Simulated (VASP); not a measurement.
# Al32H3NO48 in VASP: single point with PBE+D3(BJ)

Aim: the single point of Al32H3NO48 with PBE+D3(BJ).

Program: VASP 6.6.1. These are calculated values, not measurements. Logs are shortened: lines on timing, memory, paths and dates and some standing lists are left out, and cuts for length are marked.

**1. Starting point**

The cell holds a slab with vacuum, 84 atoms: a = 9.518 Å, b = 9.518 Å, c = 23.672 Å, α = 90.00°, β = 90.00°, γ = 120.00°.

The cell was built by a generator and needn't be a form met in nature.

**2. Single point, PBE+D3(BJ)**

INCAR reads:

```
SYSTEM = Al32H3NO48
ALGO     = Normal         ! electronic algorithm
EDIFF    = 1E-6           ! SCF threshold, eV
ENCUT    = 400            ! plane-wave cutoff, eV
GGA      = PE             ! functional
ISIF     = 2              ! what is computed and relaxed
ISMEAR   = 0              ! smearing method
ISYM     = 0            
IVDW     = 12             ! dispersion correction
LASPH    = .True.         ! aspherical terms in the spheres
LCHARG   = .False.        ! write CHGCAR
LREAL    = Auto         
LUSENCCL = .False.      
LWAVE    = .False.        ! write WAVECAR
NELM     = 60             ! most SCF steps
PREC     = Accurate       ! precision mode
SIGMA    = 0.05           ! smearing width, eV
```

KPOINTS reads:

```
k-points
0
Gamma
  1 1 1
  0 0 0
```

POSCAR reads:

```
Al32H3NO48
1.0
    9.5180000000      0.0000000000      0.0000000000
   -4.7590000000      8.2428297932      0.0000000000
    0.0000000000      0.0000000000     23.6715122133
Al O N H
32 48 1 3
Direct
    0.0000000000      0.0000000000      0.1970793680
    0.3333333333      0.1666666667      0.3800137447
    0.3333333333      0.1666666667      0.2678822892
    0.1666666667      0.3333333333      0.4508166659
    0.0000000000      0.0000000000      0.3593494775
    0.3333333333      0.1666666667      0.1056121796
    0.1666666667      0.3333333333      0.1764151008
    0.1666666667      0.3333333333      0.2885465564
    0.0000000000      0.5000000000      0.1970793680
    0.3333333333      0.6666666667      0.3800137447
    0.3333333333      0.6666666667      0.2678822892
    0.1666666667      0.8333333333      0.4508166659
    0.0000000000      0.5000000000      0.3593494775
    0.3333333333      0.6666666667      0.1056121796
    0.1666666667      0.8333333333      0.1764151008
    0.1666666667      0.8333333333      0.2885465564
    0.5000000000      0.0000000000      0.1970793680
    0.8333333333      0.1666666667      0.3800137447
    0.8333333333      0.1666666667      0.2678822892
    0.6666666667      0.3333333333      0.4508166659
    0.5000000000      0.0000000000      0.3593494775
    0.8333333333      0.1666666667      0.1056121796
    0.6666666667      0.3333333333      0.1764151008
    0.6666666667      0.3333333333      0.2885465564
    0.5000000000      0.5000000000      0.1970793680
    0.8333333333      0.6666666667      0.3800137447
    0.8333333333      0.6666666667      0.2678822892
    0.6666666667      0.8333333333      0.4508166659
    0.5000000000      0.5000000000      0.3593494775
    0.8333333333      0.6666666667      0.1056121796
    0.6666666667      0.8333333333      0.1764151008
    0.6666666667      0.8333333333      0.2885465564
    0.1531200000      0.0000000000      0.1410136402
    0.0000000000      0.1531200000      0.1410136402
    0.3468800000      0.3468800000      0.1410136402
    0.4864533333      0.1666666667      0.3239480170
    0.3333333333      0.3197866667      0.3239480170
    0.1802133333      0.0135466667      0.3239480170
    0.3468800000      0.0000000000      0.4154152053
    0.0000000000      0.3468800000      0.4154152053
    0.1531200000      0.1531200000      0.4154152053
    0.0135466667      0.3333333333      0.2324808286
    0.1666666667      0.1802133333      0.2324808286
    0.3197866667      0.4864533333      0.2324808286
    0.1531200000      0.5000000000      0.1410136402
    0.0000000000      0.6531200000      0.1410136402
    0.3468800000      0.8468800000      0.1410136402
    0.4864533333      0.6666666667      0.3239480170
    0.3333333333      0.8197866667      0.3239480170
    0.1802133333      0.5135466667      0.3239480170
    0.3468800000      0.5000000000      0.4154152053
    0.0000000000      0.8468800000      0.4154152053
    0.1531200000      0.6531200000      0.4154152053
    0.0135466667      0.8333333333      0.2324808286
    0.1666666667      0.6802133333      0.2324808286
    0.3197866667      0.9864533333      0.2324808286
    0.6531200000      0.0000000000      0.1410136402
    0.5000000000      0.1531200000      0.1410136402
    0.8468800000      0.3468800000      0.1410136402
    0.9864533333      0.1666666667      0.3239480170
    0.8333333333      0.3197866667      0.3239480170
    0.6802133333      0.0135466667      0.3239480170
    0.8468800000      0.0000000000      0.4154152053
    0.5000000000      0.3468800000      0.4154152053
    0.6531200000      0.1531200000      0.4154152053
    0.5135466667      0.3333333333      0.2324808286
    0.6666666667      0.1802133333      0.2324808286
    0.8197866667      0.4864533333      0.2324808286
    0.6531200000      0.5000000000      0.1410136402
    0.5000000000      0.6531200000      0.1410136402
    0.8468800000      0.8468800000      0.1410136402
    0.9864533333      0.6666666667      0.3239480170
    0.8333333333      0.8197866667      0.3239480170
    0.6802133333      0.5135466667      0.3239480170
    0.8468800000      0.5000000000      0.4154152053
    0.5000000000      0.8468800000      0.4154152053
    0.6531200000      0.6531200000      0.4154152053
    0.5135466667      0.8333333333      0.2324808286
    0.6666666667      0.6802133333      0.2324808286
    0.8197866667      0.9864533333      0.2324808286
    0.6666666667      0.8333333333      0.5262491091
    0.7001820985      0.9472270591      0.5392240958
    0.5511015418      0.7593911609      0.5392243127
    0.6531200000      0.6531200000      0.4563927310
```

Potentials or basis: VASP PAW PBE potentials, release 64 (Al, O, N, H).

The run is started by

```bash
$ cat potpaw_PBE.64/Al/POTCAR potpaw_PBE.64/O/POTCAR potpaw_PBE.64/N/POTCAR potpaw_PBE.64/H/POTCAR > POTCAR
$ mpirun -np 1 vasp_gam > vasp.out
```

OUTCAR:

```text
SYSTEM = Al32H3NO48
   EDIFF = 1E-6
   ENCUT = 400
   GGA = PE
   ISIF = 2
   ISMEAR = 0
   ISYM = 0
   IVDW = 12
   LASPH = .True.
   LREAL = Auto
   NELM = 60
   PREC = Accurate
 IVDW          = 12

 ion  position               nearest neighbor table
   1  0.000  0.000  0.197-  80 1.85  43 1.85  54 1.85  71 1.97  34 1.97  33 1.97   7 2.79  31 2.79
                            15 2.79  27 3.22   3 3.22  19 3.22
   2  0.333  0.167  0.380-  41 1.85  64 1.85  39 1.85  37 1.97  38 1.97  36 1.97   3 2.65  29 2.79
                             5 2.79  21 2.79   4 3.22  12 3.22  20 3.22
   3  0.333  0.167  0.268-  43 1.85  66 1.85  56 1.85  37 1.97  38 1.97  36 1.97   2 2.65   8 2.79
                            16 2.79  24 2.79  25 3.22   1 3.22  17 3.22
   4  0.167  0.333  0.451-  41 1.85  51 1.85  40 1.85   2 3.22  10 3.22  18 3.22
   5  0.000  0.000  0.359-  38 1.85  73 1.85  60 1.85  41 1.97  52 1.97  63 1.97  26 2.79   2 2.79
                            18 2.79   8 3.22  32 3.22  16 3.22
   6  0.333  0.167  0.106-  35 1.85  33 1.85  58 1.85   7 3.22  15 3.22  23 3.22
   7  0.167  0.333  0.176-  35 1.85  34 1.85  45 1.85  43 1.97  44 1.97  42 1.97   8 2.65   1 2.79
                            25 2.79   9 2.79   6 3.22  14 3.22  22 3.22
   8  0.167  0.333  0.289-  37 1.85  60 1.85  50 1.85  43 1.97  44 1.97  42 1.97   7 2.65   3 2.79
                            11 2.79  19 2.79   5 3.22  29 3.22  13 3.22
   9  0.000  0.500  0.197-  68 1.85  55 1.85  42 1.85  59 1.97  46 1.97  45 1.97  15 2.79  23 2.79
                             7 2.79  19 3.22  11 3.22  27 3.22
  10  0.333  0.667  0.380-  53 1.85  76 1.85  51 1.85  49 1.97  50 1.97  48 1.97  11 2.65  21 2.79
[... 74 lines left out ...]
  67  0.667  0.180  0.232-  19 1.85  17 1.85  24 1.97  23 1.97
  68  0.820  0.486  0.232-   9 1.85  27 1.85  24 1.97  23 1.97
  69  0.653  0.500  0.141-  30 1.85  23 1.85  25 1.97
  70  0.500  0.653  0.141-  31 1.85  14 1.85  25 1.97
  71  0.847  0.847  0.141-  30 1.85  31 1.85   1 1.97
  72  0.986  0.667  0.324-  13 1.85  16 1.85  26 1.97  27 1.97
  73  0.833  0.820  0.324-   5 1.85  32 1.85  26 1.97  27 1.97
  74  0.680  0.514  0.324-  29 1.85  24 1.85  26 1.97  27 1.97
  75  0.847  0.500  0.415-  20 1.85  26 1.85  13 1.97
  76  0.500  0.847  0.415-  10 1.85  28 1.85  21 1.97
  77  0.653  0.653  0.415-  84 0.97  28 1.85  26 1.85  29 1.97
  78  0.514  0.833  0.232-  11 1.85  17 1.85  32 1.97  31 1.97
  79  0.667  0.680  0.232-  27 1.85  25 1.85  32 1.97  31 1.97
  80  0.820  0.986  0.232-   1 1.85  19 1.85  32 1.97  31 1.97
  81  0.667  0.833  0.526-  83 1.01  82 1.01  28 1.79
  82  0.700  0.947  0.539-  81 1.01
  83  0.551  0.759  0.539-  81 1.01
  84  0.653  0.653  0.456-  77 0.97  28 1.66

IMPORTANT INFORMATION: All symmetrisations will be switched off!
NOSYMM: (Re-)initialisation of all symmetry stuff for point group C_1.

----------------------------------------------------------------------------------------

                                     Primitive cell

  volume of cell :    1857.1545

  direct lattice vectors                    reciprocal lattice vectors
     9.518000000  0.000000000  0.000000000     0.105064089  0.060658780 -0.000000000
    -4.759000000  8.242829793  0.000000000     0.000000000  0.121317560  0.000000000
     0.000000000  0.000000000 23.671512213     0.000000000 -0.000000000  0.042244872

  length of vectors
     9.518000000  9.518000000 23.671512213     0.121317560  0.121317560  0.042244872

  position of ions in fractional coordinates (direct lattice)
     0.000000000  0.000000000  0.197079368
     0.333333333  0.166666667  0.380013745
     0.333333333  0.166666667  0.267882289
     0.166666667  0.333333333  0.450816666
     0.000000000  0.000000000  0.359349477
     0.333333333  0.166666667  0.105612180
[... 76 lines left out ...]
     0.551101542  0.759391161  0.539224313
     0.653120000  0.653120000  0.456392731

  ion indices of the primitive-cell ions
   primitive index   ion index
                 1           1
[... 116 lines left out ...]
   dimension x,y,z NGX =    64 NGY =   64 NGZ =  160
   dimension x,y,z NGXF=   128 NGYF=  128 NGZF=  320
   ions per type =              32  48   1   3
   NGX,Y,Z   is equivalent  to a cutoff of  11.18, 11.18, 11.24 a.u.
   NGXF,Y,Z  is equivalent  to a cutoff of  22.36, 22.36, 22.47 a.u.
 SYSTEM =  Al32H3NO48
   PREC   = accura    normal or accurate (medium, high low for compatibility)
   ISTART =      0    job   : 0-new  1-cont  2-samecut
   ICHARG =      2    charge: 1-file 2-atom 10-const
   ISPIN  =      1    spin polarized calculation?
   LNONCOLLINEAR =      F non collinear calculations
   LSORBIT =      F    spin-orbit coupling
   LASPH  =      T    aspherical Exc in radial PAW
   ENCUT  =  400.0 eV  29.40 Ry    5.42 a.u.  15.52 15.52 38.60*2*pi/ulx,y,z
   NELM   =     60;   NELMIN=  2; NELMDL= -5     # of ELM steps
   EDIFF  = 0.1E-05   stopping-criterion for ELM
   LREAL  =      T    real-space projection
   EDIFFG = 0.1E-04   stopping-criterion for IOM
   NSW    =      0    number of steps for IOM
   IBRION =     -1    ionic relax: 0-MD 1-quasi-New 2-CG
   NFREE  =      0    steps in history (QN), initial steepest desc. (CG)
   ISIF   =      2    stress and relaxation
   ISYM   =      0    0-nonsym 1-usesym 2-fastsym
   POTIM  = 0.5000    time-step for ionic-motion
   TEBEG  =    0.0;   TEEND  =   0.0 temperature during run
   PSTRESS=    0.0 pullay stress
   NELECT =     392.0000    total number of electrons
   NUPDOWN=      -1.0000    fix difference up-down
   EMIN   =  10.00;   EMAX   =-10.00  energy-range for DOS
[... 5 lines left out ...]
     AMIX     =   0.40;   BMIX     =  1.00
     AMIX_MAG =   1.60;   BMIX_MAG =  1.00
  volume/ion in A,a.u.               =      22.11       149.20
  Fermi-wavevector in a.u.,A,eV,Ry     =   0.974737  1.841986 12.927065  0.950112
  Thomas-Fermi vector in A             =   2.105221
   LORBIT       =      0    0 simple, 1 ext, 2 COOP (PROOUT), +10 PAW based schemes
   GGA     = PE    functional components
   LHFCALC =     F    Hartree Fock is set to
   AEXX    =    0.0000 exact exchange contribution
   IVDW    =    12    specifies the selected vdW correction
   LEPSILON=     F    determine dielectric tensor
   LRPA    =     F    only Hartree local field effects (RPA)
 non-spin polarized calculation
 Gauss-broadening in eV      SIGMA  =   0.05
  energy-cutoff  :      400.00
  volume of cell :     1857.15
 maximum number of plane-waves:     16839
 NGX is ok and might be reduce to    64
   NGX = 31   NGY = 31   NGZ = 77

 number of electron     391.9999984 magnetization

 Free energy of the ion-electron system (eV)
  ---------------------------------------------------
  ext. energy  EPLUGINS =         0.00000000
  ---------------------------------------------------
  free energy    TOTEN  =      -585.27170257 eV

  energy without entropy =     -585.26668835  energy(sigma->0) =     -585.26919546

 E-fermi :   0.5515     XC(G=0):  -5.2996

 val. band max:        0.4737158809   @ k =   0.0000   0.0000   0.0000
 cond. band min:       0.6292964900   @ k =   0.0000   0.0000   0.0000
 fundamental gap:      0.1555806091
 Fermi energy:         0.5515062113

 k-point     1 :       0.0000    0.0000    0.0000
  band No.  band energies     occupation
      1     -21.7219      2.00000
      2     -19.4123      2.00000
      3     -18.6281      2.00000
      4     -18.5728      2.00000
      5     -18.5194      2.00000
      6     -18.4854      2.00000
[... 200 lines left out ...]
    207       4.4045      0.00000
    208       4.4186      0.00000
 [bands above 208 left out]

------------------------ aborting loop because EDIFF is reached ----------------------------------------

 Edisp (eV)  -14.42298

 E8    (eV) :    -5.5795

  FORCE on cell =-STRESS in cart. coord.  units (eV):
  Direction    XX          YY          ZZ          XY          YZ          ZX
  --------------------------------------------------------------------------------------
  -------------------------------------------------------------------------------------
  Total     -21.74549   -19.07184   -81.55466    -2.04899     0.17462    -0.31503
  in kB     -18.75995   -16.45338   -70.35765    -1.76767     0.15065    -0.27177
  external pressure =      -35.19 kB  Pullay stress =        0.00 kB

 VOLUME and BASIS-vectors are now :
 -----------------------------------------------------------------------------
  energy-cutoff  :      400.00
  volume of cell :     1857.15
      direct lattice vectors                 reciprocal lattice vectors
     9.518000000  0.000000000  0.000000000     0.105064089  0.060658780 -0.000000000
    -4.759000000  8.242829793  0.000000000     0.000000000  0.121317560  0.000000000
     0.000000000  0.000000000 23.671512213     0.000000000 -0.000000000  0.042244872

 POSITION                                       TOTAL-FORCE (eV/Angst)
 -----------------------------------------------------------------------------------
      0.00000      0.00000      4.66517        -0.005338      0.021267     -2.092565
      2.37950      1.37380      8.99550        -0.120865     -0.298727      0.668935
      2.37950      1.37380      6.34118        -0.015742     -0.064229     -0.156034
      0.00000      2.74761     10.67151        -0.233090     -0.315475     -6.462417
      0.00000      0.00000      8.50635        -0.515115      0.282479      2.325894
      2.37950      1.37380      2.50000        -0.001069     -0.003091      6.554003
[... 76 lines left out ...]
      1.63144      6.25953     12.76425        -0.379201     -0.162161      0.493721
      3.10820      5.38356     10.80351         1.303272     -3.373375      0.842945
 -----------------------------------------------------------------------------------
    total drift:                               -0.000185      0.000056     -0.009863

  FREE ENERGIE OF THE ION-ELECTRON SYSTEM (eV)
  ---------------------------------------------------
  free  energy   TOTEN  =      -599.6946869144 eV

  energy  without entropy=     -599.6896727000  energy(sigma->0) =     -599.69217981
```

It took 2.8 min on 1 × NVIDIA H100 80GB with 1 thread of AMD EPYC 7R13 (Zen 3), shared host; peak memory 1.9 GiB.

What came out:

- Free energy: -599.6947 eV
- Largest force: 7.794 eV/Å
- Band gap on the k mesh: 0.16 eV, direct
- Dispersion energy per atom: -0.172 eV

Forces in eV/Å, atoms in the order of the input:
```
Al  -0.005  0.021 -2.093
Al  -0.121 -0.299  0.669
Al  -0.016 -0.064 -0.156
Al  -0.233 -0.315 -6.462
Al  -0.515  0.282  2.326
Al  -0.001 -0.003  6.554
Al  -0.013 -0.009 -0.823
Al  -0.121 -0.099  0.025
Al   0.035 -0.002 -2.095
Al  -0.120  0.747  0.895
Al  -0.137  0.075 -0.136
Al   0.219  0.051 -6.467
Al   0.248 -0.003  1.923
Al  -0.003  0.001  6.553
Al   0.016  0.001 -0.823
Al   0.151  0.028  0.039
Al  -0.002 -0.003 -2.069
Al   0.327 -0.590  0.953
Al   0.038 -0.076 -0.019
Al   0.472 -0.736 -6.412
Al   0.306 -0.556  2.300
Al   0.001  0.002  6.559
Al   0.008 -0.023 -0.852
Al   0.113 -0.220 -0.112
Al  -0.024 -0.010 -2.142
Al   2.111  0.368 -0.558
Al   0.118  0.091 -0.342
Al  -2.592  5.647 -4.706
Al  -0.941 -1.338  0.700
Al   0.003  0.001  6.552
Al  -0.012  0.026 -0.841
Al  -0.157  0.283 -0.101
O    1.897  0.597 -1.433
O   -1.468  1.344 -1.439
O   -0.429 -1.939 -1.429
O    0.051 -0.002 -0.058
O    0.179  0.263 -0.010
O   -0.191 -0.020 -0.102
O   -2.037 -0.472  1.458
O    1.459 -1.155  1.422
O    0.606  2.087  1.478
O   -0.113  0.161  0.118
O   -0.032 -0.139  0.147
O    0.185  0.041  0.180
O    1.902  0.600 -1.439
O   -1.471  1.342 -1.432
O   -0.429 -1.945 -1.437
O    0.615 -0.348  0.207
O   -0.118  0.057 -0.357
O   -0.102 -0.011 -0.081
O   -1.306 -0.422  1.453
O    1.129 -1.740  1.430
O    0.280  1.841  1.434
O   -0.132  0.106  0.193
O   -0.094 -0.175  0.123
O    0.151  0.044  0.136
O    1.898  0.597 -1.437
O   -1.467  1.349 -1.435
O   -0.435 -1.941 -1.431
O    0.191  0.056 -0.324
O   -0.024  0.290 -0.061
O   -0.164  0.053 -0.343
O   -1.463 -0.594  0.504
O    1.507 -0.590  1.543
O    0.236  2.244  1.465
O   -0.083  0.167  0.214
O   -0.085 -0.117  0.136
O    0.089  0.040  0.244
O    1.896  0.598 -1.421
O   -1.459  1.344 -1.425
O   -0.434 -1.948 -1.432
O   -0.057 -0.211 -0.043
O   -0.055 -0.372  0.223
O   -0.475  0.325  0.515
O   -2.475 -0.326  1.631
O    1.151 -1.727  0.407
O    0.409  1.711  0.761
O   -0.071  0.080  0.160
O   -0.029 -0.175  0.234
O    0.193 -0.031  0.136
N    0.553 -1.054  0.225
H    0.043  0.373  0.216
H   -0.379 -0.162  0.494
H    1.303 -3.373  0.843
```

Levels at points of the mesh, in eV from the valence-band top:
| k point | band 194 | band 195 | band 196 | band 197 | band 198 | band 199 |
| --- | --- | --- | --- | --- | --- | --- |
| (0.00, 0.00, 0.00) | -0.12 | -0.11 | 0.00 | 0.16 | 0.38 | 0.59 |

Caveat: the cutoff is under 1.25 times the usual one of these potentials, so pressure, stress and relaxed cells hold a basis-set (Pulay) error. As with any semilocal functional, this PBE gap is likely too small.
